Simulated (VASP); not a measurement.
B on the C site in a 216-atom supercell of C (diamond). Method: PBE GGA, VASP's PBE PAW potentials (set 64) (plane waves; VASP). Settings: PREC = Normal, LREAL = Auto, EDIFF = 1E-5, 400 eV cut-off, 1×1×1 Γ-centred mesh, Gaussian smearing of 0.050 eV, potentials C B.

The supercell is sampled at Γ alone, which is coarse: total energies, pressure and levels can be off, energies of defects by several tenths of an eV.

The cell is small, and no image-charge or alignment corrections are applied, so charged states are rough. Cells without a magnetic element ran without spin where the electron count is even or the host is a metal, so triplet states are missed.

| charge q | E(defect, q) − E(host) (eV) |
|---|---|
| +1 | -6.407 |
| 0 | 3.446 |
| -1 | 13.252 |

In the host supercell the valence-band maximum lies at 9.679 eV and the gap is 4.12 eV.

Task: Where do the levels between neighbouring charge states lie, counted from the valence-band maximum?

Result: With ε(q/q−1) = E(q−1) − E(q) − E_VBM: ε(+1/0) = 0.17 eV; ε(0/-1) = 0.13 eV. Both lie so near the valence-band maximum that the errors named above decide whether they fall inside the gap, and in which order. Taken literally, the order would leave the neutral state stable at no Fermi level, which these runs can't establish. Boron is a shallow acceptor in diamond, and the +1 cell holds two holes at the valence-band edge rather than a proper deep donor state.

Runs of the series that failed, ran out of time, didn't relax or are held back are left out.

The total moment is imposed (NUPDOWN), so this need not be the lowest spin state.
